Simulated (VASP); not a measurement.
Given:

```yaml
crystal:
  lattice:
    - [1.31941, -2.28528, 0.00000]
    - [1.31941, 2.28528, 0.00000]
    - [0.00000, 0.00000, 4.63744]
  atoms:
    - { symbol: Zn, position: [0.33333, 0.66667, 0.25000] }
    - { symbol: Zn, position: [0.66667, 0.33333, 0.75000] }
```

These are PBEsol GGA, VASP's PBE PAW potentials (set 64) (plane waves; VASP) values and carry that method's errors. Settings: 480 eV cut-off, 24×24×10 Γ-centred mesh, first-order Methfessel-Paxton smearing of 0.10 eV, potentials Zn.

Each row applies one change to this cell, which was relaxed at other settings and keeps the small stress of the first row; at a fixed cut-off the stress holds a Pulay part, so it need not integrate to ΔE exactly. Stress is in GPa, positive when the cell is compressed.

| change | ΔE (meV/atom) | σxx | σyy | σzz | largest shear component, with its sign (GPa) | largest force (eV/Å) |
|---|---|---|---|---|---|---|
| none | 0.0 | 0.48 | 0.48 | 0.80 | 0.00 | 0.000 |
| biaxial strain of +0.5 % in the xy plane | 0.0 | -0.60 | -0.60 | -0.02 | 0.00 | 0.000 |
| biaxial strain of -0.5 % in the xy plane | 1.0 | 1.68 | 1.68 | 1.66 | 0.00 | 0.000 |
| biaxial strain of +1.0 % in the xy plane | 0.8 | -1.60 | -1.60 | -0.78 | 0.00 | 0.000 |
| biaxial strain of -1.0 % in the xy plane | 3.1 | 3.01 | 3.01 | 2.50 | 0.00 | 0.000 |
| biaxial strain of +1.5 % in the xy plane | 2.6 | -2.51 | -2.51 | -1.54 | 0.00 | 0.000 |
| biaxial strain of -1.5 % in the xy plane | 6.4 | 4.42 | 4.42 | 3.42 | 0.00 | 0.000 |
| biaxial strain of +2.0 % in the xy plane | 5.1 | -3.34 | -3.34 | -2.28 | 0.00 | 0.000 |
| biaxial strain of -2.0 % in the xy plane | 10.8 | 5.87 | 5.87 | 4.49 | 0.00 | 0.000 |
| biaxial strain of +2.5 % in the xy plane | 8.4 | -4.13 | -4.13 | -2.97 | 0.00 | 0.000 |
| biaxial strain of -2.5 % in the xy plane | 16.5 | 7.36 | 7.36 | 5.74 | 0.00 | 0.000 |
| biaxial strain of +3.0 % in the xy plane | 12.3 | -4.90 | -4.90 | -3.56 | 0.00 | 0.000 |
| biaxial strain of -3.0 % in the xy plane | 23.4 | 8.90 | 8.90 | 7.11 | 0.00 | 0.000 |

Failed runs are left out, and for metals the shear rows, which the mesh's noise covers.

The compound is Zn in the hcp structure.
